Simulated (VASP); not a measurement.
A convergence study with VASP on Li (bcc): one setting is varied, all else stays as given below, so the limit is that of these other settings. The cell's lengths are 1 % over those of the tabulated start, so it is off equilibrium.

```
Li
1.0
   -1.76245     1.76245     1.76245
    1.76245    -1.76245     1.76245
    1.76245     1.76245    -1.76245
Li
1
Direct
  0.00000   0.00000   0.00000
```

All values below come from PBE GGA, VASP's PBE PAW potentials (set 64) (plane waves; VASP). The tightest run used: 1000 eV cut-off, 16×16×16 Γ-centred mesh, first-order Methfessel-Paxton smearing of 0.10 eV, potentials Li_sv.

Question: The settings run are ENCUT = 250; ENCUT = 300; ENCUT = 350; ENCUT = 400; ENCUT = 450; ENCUT = 500; ENCUT = 550; ENCUT = 600; ENCUT = 650; ENCUT = 700; ENCUT = 750; ENCUT = 800; ENCUT = 850; ENCUT = 1000. From which on does the energy per atom stay within 0.002 eV/atom of the tightest run?

Answer: From ENCUT = 450 on: it is off by 0.0011 there and by no more than 0.002 in any finer run, while ENCUT = 400 is off by 0.0097.
| setting | E (eV/atom) | pressure (GPa) | plane waves | difference judged (eV/atom) |
|---|---|---|---|---|
| ENCUT = 250 | -3.4085 | -7.56 | 212 | 1.5089 |
| ENCUT = 300 | -2.3297 | -8.12 | 276 | 0.4300 |
| ENCUT = 350 | -1.9849 | -6.88 | 337 | 0.0853 |
| ENCUT = 400 | -1.9094 | -4.21 | 420 | 0.0097 |
| ENCUT = 450 | -1.9008 | -2.00 | 490 | 0.0011 |
| ENCUT = 500 | -1.8999 | -1.10 | 586 | 0.0002 |
| ENCUT = 550 | -1.8995 | -0.97 | 682 | 0.0002 |
| ENCUT = 600 | -1.8994 | -1.04 | 746 | 0.0003 |
| ENCUT = 650 | -1.8994 | -1.11 | 856 | 0.0003 |
| ENCUT = 700 | -1.8995 | -1.11 | 947 | 0.0001 |
| ENCUT = 750 | -1.8995 | -1.06 | 1048 | 0.0002 |
| ENCUT = 800 | -1.8996 | -1.00 | 1157 | 0.0001 |
| ENCUT = 850 | -1.8997 | -0.97 | 1264 | 0.0000 |
| ENCUT = 1000 | -1.8997 | -0.97 | 1590 | 0.0000 |

Left out are rungs that failed or repeat a setting and relaxations that didn't move; long series are thinned to 24 rows.

The compound is Li in the bcc structure. The cell was not relaxed at this level.
